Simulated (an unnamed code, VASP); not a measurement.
**PrHg in two plane-wave programs**

Wanted: the spread between two codes on one cell, functional and k mesh.

Main program and level: unnamed code; plane waves, with VASP 6.6.1 beside it; single point at PBEsol and single point at PBEsol, spin-orbit coupling.

In doubt: a part-filled 4f shell, where there is one, can sit in one of many states, so energies may not be the lowest and differences between runs may mislead; derivatives with an open 4f shell can jump between states, which bears on forces and vibrations.

**1. The structure**

It takes space group Pm-3m (No. 221, cubic). Conventional cell: a = 3.799 Å, b = 3.799 Å, c = 3.799 Å, α = 90.00°, β = 90.00°, γ = 90.00°. Nearest to Hg lie 8 Pr at 3.29 Å. Pr has 8 Hg at 3.29 Å nearest. Farther neighbours are not listed.

**2. The unnamed code: single point, PBEsol**

The unnamed code runs on its default PAW (the set named soft_2) files.

A single point gives forces, pressure and levels at one fixed geometry, so differences don't come from the geometry; what else differs is listed under the comparison.

File input.yaml:

```yaml
crystal:
  lattice:
    - [3.799, 0.0, 0.0]
    - [0.0, 3.799, 0.0]
    - [0.0, 0.0, 3.799]
  atoms:
    - { symbol: Hg, position: [0.0, 0.0, 0.0] }
    - { symbol: Pr, position: [0.5, 0.5, 0.5], spin: 2.0 }
hamiltonian:
  xc: pbesol
  pseudopotentials: { kind: paw }
magnetization:
  spin_polarized: true
kpoints:
  mp_grid: { grid: [7, 7, 7] }
scf:
  occupations: { method: gaussian, width: 0.1 }
  n_extra_bands: 7
output:
  forces: true
  stress: true
  eigenvalues: true
  write_density: true
  write_potential: true
  elf: true
  volumetric_format: npy
```

The run is started by

```bash
dft run input.yaml --threads 2 --pin off --max-ram 4608MiB --backend cpu --events-out ev --progress --plain --runs-dir out
```

Numbers of over 12 decimals in the logs are rounded to 6 here.

What it wrote:

```text
Warning: where this run starts from atoms, the 4f shell of Pr (site 1, from 0) starts with a moment of 2.02 μB, by Hund's first rule and in the place of the 2.00 μB that the deck gives it, the electrons of either spin spread evenly over its orbitals. The first iterations hold it so, then one of them chooses the order of the orbitals in the run's own bands; that SCF has its whole band count from the start. To start from spheres of the given moment, with no order chosen, type scf.initial_density.shell_occupations: []
scf.n_extra_bands = 7 over 17 filled bands (N_el = 33.0): the run solves 24 bands
Engine: dft, aarch64-unknown-linux-gnu
Pseudopotentials: kind: paw
Pseudopotential: Hg, paw, valence charge 20, recommended cutoff 420 eV (normal), Hg.paw
Pseudopotential: Pr, paw, valence charge 13, recommended cutoff 420 eV (normal), Pr.paw
Functional definition: PBEsol
  exchange = pbesol_x
  correlation = pbesol_c
Crystal: 2 atoms, lattice volume = 54.829 Å³
Basis set: ecut = 420 eV, 1045 PW (Γ), exchange–correlation on 54×54×54 points (8 copies of the dense FFT grid, shifted against one another)
Bands: 24, of which v1, the nominal top of the filled ones, is band 17 counted from 1 (16 counted from 0)
Symmetry: 48 space group operations
Space group: Pm-3m (ITA 221), of the structure as read, at distance tolerance 3.8e-5 Å
Magnetic group: BNS 221.92 (UNI 1594), of the structure as read, at distance tolerance 3.8e-5 Å
k-points: 20 of 343
Non-local potential: Hg, projectors of the file, l = 0: 3, l = 1: 2, l = 2: 2, l = 3: 1
Non-local potential: Pr, projectors of the file, l = 0: 3, l = 1: 2, l = 2: 2, l = 3: 3
PAW form: soft (Blöchl's): semilocal exchange-correlation on the pseudo side does not see the compensation charge
PAW frozen core: Hg, regenerated for the run's functional, and the local potential with it (the file was generated under x = pbe(κ = 0.804, μ = 0.219515), c = pbe(β = 0.066725))
PAW frozen core: Pr, regenerated for the run's functional, and the local potential with it (the file was generated under x = pbe(κ = 0.804, μ = 0.219515), c = pbe(β = 0.066725))
PAW one-centre angular grid: Hg, 590 points (default); XC on 64 Gauss nodes
PAW one-centre angular grid: Pr, 590 points (default); XC on 64 Gauss nodes
Initial density: superposition of atomic densities (chi_scale 0.1, normalization cell, long waves kept (reshape's long-wave potential 0.00 eV rms))
Initial wavefunctions: pseudopotential atomic-orbital guess
Functional: x = pbesol(κ = 0.804, μ = 0.123457), c = pbesol(β = 0.046)
SCF iter   1: F=—  HF=-20520.905931 eV  |F-HF|=—  |Δ(HF+E_count)|=         —  Δρ=7.33e-2 (↑7.33e-2 ↓6.63e-2)  dr2=1.70e1  dr2_m=5.25e-1  M=2.400 μB ∫|m|=2.409 μB  β_m=0.30  ethr=3.10e-3  ⟨swp⟩=4.3  Hψ=3378  notcnv=0
preconditioner: auto → Kerker (q_TF=auto, 2.507 Å⁻¹)  [metal: Δε(μ)=0.011 eV  Ē_g=6.673 eV  σ=0.100 eV  W_gap=0.06  n_scr=18 (ndim 8)  ℏωp=24.1 eV  f_vac=0.000  D(μ)=10.65/eV (n_scr^D=178)]
spin=Collinear: Kerker preconditioning applied to the charge; magnetization (m = ρ↑ − ρ↓) channel mixes plain (no charge-response kernel on spin).
SCF iter   2: F=—  HF=-20514.797014 eV  |F-HF|=—  |Δ(HF+E_count)|=    6.11e0  Δρ=4.11e-2 (↑4.11e-2 ↓3.42e-2)  dr2=4.86e0  dr2_m=2.59e-1  M=2.525 μB ∫|m|=2.529 μB  β_m=0.45  ethr=3.10e-3  ⟨swp⟩=3.1  Hψ=2212  notcnv=0  defer=24
SCF iter   3: F=—  HF=-20511.111865 eV  |F-HF|=—  |Δ(HF+E_count)|=    3.69e0  Δρ=1.50e-2 (↑1.50e-2 ↓1.03e-2)  dr2=5.51e-1  dr2_m=3.08e-2  M=2.621 μB ∫|m|=2.625 μB  β_m=0.70  ethr=3.10e-3  ⟨swp⟩=3.1  Hψ=2034  notcnv=0  defer=24
SCF iter   4: F=—  HF=-20510.254036 eV  |F-HF|=—  |Δ(HF+E_count)|=   8.58e-1  Δρ=5.93e-3 (↑5.89e-3 ↓5.93e-3)  dr2=7.62e-2  dr2_m=4.39e-3  M=2.592 μB ∫|m|=2.596 μB  β_m=0.85  ethr=1.67e-3  ⟨swp⟩=3.2  Hψ=2102  notcnv=0  defer=23
SCF iter   5: F=—  HF=-20510.234254 eV  |F-HF|=—  |Δ(HF+E_count)|=   1.98e-2  Δρ=1.31e-3 (↑1.31e-3 ↓1.29e-3)  dr2=4.67e-3  dr2_m=1.03e-4  M=2.572 μB ∫|m|=2.574 μB  β_m=0.92  ethr=2.31e-4  ⟨swp⟩=2.0  Hψ=1706  notcnv=0  defer=23
SCF iter   6: F=—  HF=-20510.234953 eV  |F-HF|=—  |Δ(HF+E_count)|=         —  Δρ=1.29e-2 (↑1.29e-2 ↓4.14e-4)  dr2=1.30e-2  dr2_m=2.09e-2  M=2.593 μB ∫|m|=2.596 μB  β_m=0.92  ethr=1.42e-5  ⟨swp⟩=2.0  Hψ=1561  notcnv=0  defer=23
Mixer restart at iter 6: flushing history
SCF iter   7: F=—  HF=-20510.316314 eV  |F-HF|=—  |Δ(HF+E_count)|=         —  Δρ=3.73e-3 (↑3.73e-3 ↓4.79e-4)  dr2=6.93e-3  dr2_m=1.39e-3  M=2.596 μB ∫|m|=2.600 μB  β_m=0.92  ethr=1.42e-5  ⟨swp⟩=2.4  Hψ=1796  notcnv=0  defer=24
Mixer restart at iter 7: flushing history
SCF iter   8: F=—  HF=-20510.315921 eV  |F-HF|=—  |Δ(HF+E_count)|=         —  Δρ=1.79e-3 (↑1.79e-3 ↓3.70e-4)  dr2=1.23e-3  dr2_m=4.93e-4  M=2.586 μB ∫|m|=2.590 μB  β_m=0.92  ethr=1.42e-5  ⟨swp⟩=2.5  Hψ=1846  notcnv=0  defer=25
[...]
SCF 1 converged in 15 iterations: F = -20510.315741 eV  dr2 = 2.29e-8
  greatest PAW one-centre occupation: 1.000 electrons in one spin orbital (limit 2), on the Hg atom at site 0 (counted from 0), in its partial waves of l = 0
Symmetry: 12 space group operations
k-points: 44 of 343
[...]
spin=Collinear: Kerker preconditioning applied to the charge; magnetization (m = ρ↑ − ρ↓) channel mixes plain (no charge-response kernel on spin).
[...]
iteration 6: the lowest order of the open f orbitals that was found in this iteration's bands is taken; the next order that was found lies 31 meV over it there
[...]
Mixer restart at iter 8: flushing history
SCF iter   9: F=—  HF=-20510.358949 eV  |F-HF|=—  |Δ(HF+E_count)|=   5.90e-3  Δρ=8.53e-4 (↑8.53e-4 ↓3.67e-4)  dr2=4.10e-4  dr2_m=1.05e-4  M=2.579 μB ∫|m|=2.582 μB  β_m=0.79  ethr=1.41e-5  ⟨swp⟩=2.5  Hψ=4158  notcnv=0  defer=55
SCF iter  10: F=—  HF=-20510.357254 eV  |F-HF|=—  |Δ(HF+E_count)|=   1.69e-3  Δρ=9.15e-4 (↑9.15e-4 ↓9.97e-5)  dr2=4.90e-4  dr2_m=9.95e-5  M=2.574 μB ∫|m|=2.578 μB  β_m=0.90  ethr=1.24e-6  ⟨swp⟩=2.1  Hψ=4065  notcnv=0  defer=57
SCF iter  11: F=—  HF=-20510.358550 eV  |F-HF|=—  |Δ(HF+E_count)|=   1.30e-3  Δρ=5.64e-4 (↑5.64e-4 ↓6.38e-5)  dr2=2.40e-4  dr2_m=3.51e-5  M=2.573 μB ∫|m|=2.576 μB  β_m=0.95  ethr=1.24e-6  ⟨swp⟩=2.1  Hψ=3791  notcnv=0  defer=58
SCF iter  12: F=—  HF=-20510.358753 eV  |F-HF|=—  |Δ(HF+E_count)|=   2.03e-4  Δρ=1.91e-4 (↑1.91e-4 ↓2.61e-5)  dr2=2.48e-5  dr2_m=4.13e-6  M=2.574 μB ∫|m|=2.577 μB  β_m=0.97  ethr=7.28e-7  ⟨swp⟩=2.1  Hψ=3477  notcnv=0  defer=58
SCF iter  13: F=—  HF=-20510.358779 eV  |F-HF|=—  |Δ(HF+E_count)|=   2.64e-5  Δρ=1.29e-5 (↑1.29e-5 ↓1.04e-5)  dr2=3.07e-7  dr2_m=9.70e-9  M=2.574 μB ∫|m|=2.577 μB  β_m=0.99  ethr=7.53e-8  ⟨swp⟩=2.2  Hψ=3295  notcnv=0  defer=57
SCF iter  14: F=—  HF=-20510.358779 eV  |F-HF|=—  |Δ(HF+E_count)|=   4.80e-8  Δρ=3.94e-6 (↑3.94e-6 ↓2.16e-6)  dr2=6.76e-9  dr2_m=2.22e-9  M=2.574 μB ∫|m|=2.577 μB  β_m=0.99  ethr=9.29e-10  ⟨swp⟩=2.2  Hψ=2656  notcnv=0  defer=57
SCF iter  15: F=—  HF=-20510.358779 eV  |F-HF|=—  |Δ(HF+E_count)|=   2.19e-8  Δρ=2.26e-6 (↑2.26e-6 ↓2.59e-7)  dr2=1.54e-9  dr2_m=6.51e-10  M=2.574 μB ∫|m|=2.577 μB  β_m=1.00  ethr=2.05e-11  ⟨swp⟩=2.4  Hψ=3337  notcnv=0  defer=57
SCF iter  16: F=—  HF=-20510.358779 eV  |F-HF|=—  |Δ(HF+E_count)|=   4.52e-9  Δρ=1.14e-6 (↑1.14e-6 ↓2.14e-7)  dr2=5.79e-10  dr2_m=1.64e-10  M=2.574 μB ∫|m|=2.577 μB  β_m=1.00  ethr=4.67e-12  ⟨swp⟩=2.0  Hψ=3260  notcnv=0  defer=57
SCF iter  17: F=-20510.358779 eV  HF=-20510.358779 eV  |F-HF|=9.79e-10  |Δ(HF+E_count)|=   1.91e-9  Δρ=1.37e-6 (↑1.37e-6 ↓1.29e-7)  dr2=1.02e-9  dr2_m=2.26e-10  M=2.574 μB ∫|m|=2.577 μB  ethr=1.75e-12  ⟨swp⟩=8.3  Hψ=11614  notcnv=0
SCF 2 converged in 17 iterations: F = -20510.358779 eV  dr2 = 1.02e-9
SCF converged after 17 iterations
Magnetization: 2.5741 μB (17.7870 up, 15.2130 down)
Absolute magnetization: 2.5785 μB (∫|ρ↑−ρ↓|, with the PAW one-centre terms)
Spin contamination: 0.0188 ħ² per cell (⟨S²⟩ above its minimum at these occupations)
Per-site moments (μB) at R_I (Å): [(0.031813, 1.357138), (2.331211, 1.357138)]
Free energy (F): -20510.358779 eV
Harris-Foulkes:  -20510.358779 eV  (|F-HF|=9.79e-10)
Internal energy: -20510.306561 eV  (E = F + TS)
E sigma→0 (E₀):  -20510.332670 eV
Entropy (-TS):   -0.052219 eV (-26.109 meV/atom)
Fermi energy:    14.211244 eV
--- Per-component energies (eV) ---
  E_band       = -406.419652
  E_kinetic    = 943.575390
  E_local      = -3369.214981  (includes V_loc(G=0)·N_el)
  E_nonlocal   = 145.878389
  E_hartree    = 1413.994931
  E_xc         = -439.610532
  E_vxc        = -504.797040  (∫ρ·V_xc dr)
  E_paw        = -15355.613020  (= ΣΔE_a)
  E_vpaw       = -449.851683  (= ΣTr[D̂ρ^β])
  E_aug_tail   = 0.000818  (compensation charges beyond the density's cutoff)
  E_ewald      = -3849.941693
  E_core_change = 0.624137  (= ΣΔE_core)
  E_smearing   = -0.052219  (= −TS)
  E_closure    = 0.000000  (closes the sum)
  Σ components = -20510.358779   (vs F -20510.358779, Δ=0.00e0)
--- Forces (eV/Å), atoms counted from 1 ---
  atom   1  Hg    -0.00000000     0.00000000     0.00000000
  atom   2  Pr     0.00000000    -0.00000000    -0.00000000
  max |Σ_I F_I| component: 1.26e-29 eV/Å
--- Stress (GPa, compression-positive) ---
       -0.994663       0.038807       0.038807
        0.038807      -0.994663       0.038807
        0.038807       0.038807      -0.994663
  P = ⅓ Tr σ = -0.9947 GPa (-9.947 kbar)
--- Band table (eV; the first three rows and the last of 88) ---
  k-point 0 ↑: bands = [... 13 lower, 7.1078, 14.1015, 14.1015, 14.2180, 14.2333, 14.2333, 14.5718, 14.5936, ... 3 higher]
  k-point 1 ↑: bands = [... 13 lower, 7.2297, 14.0627, 14.1166, 14.1999, 14.2193, 14.2376, 14.5810, 14.5811, ... 3 higher]
  k-point 2 ↑: bands = [... 13 lower, 8.1085, 13.2227, 14.1205, 14.1339, 14.1610, 14.2509, 14.5916, 14.6211, ... 3 higher]
  k-point 43 ↓: bands = [... 13 lower, 10.8170, 12.5719, 12.5783, 13.6188, 15.6737, 15.7835, 15.7952, 15.8254, ... 3 higher]
```

It took 33 s on 2 threads of Arm Neoverse N1, shared host; peak memory 0.38 GiB.

In the SCF lines HF is the Harris–Foulkes energy and dr2 the Hartree energy of the density residual, in eV; the loop may stop once dr2 is under the threshold and the program's other checks hold. Hψ counts applications of the Hamiltonian.

The run ends at a pressure of -0.99 GPa.

(Part 1 of 2 ends here.)

[Lines on the potential files, build, host, timing and source positions are cut from VASP's logs without a mark.]

[Logs are printed without paths, hosts, clocks, repeated set-up lines and the standing remarks that a program may print on its own settings, such as how far it seeks lower states.]

[Hosts, paths, dates, database ids (printed as entryN), source tags and the programs' standing remarks are cut or masked in the printed files.]
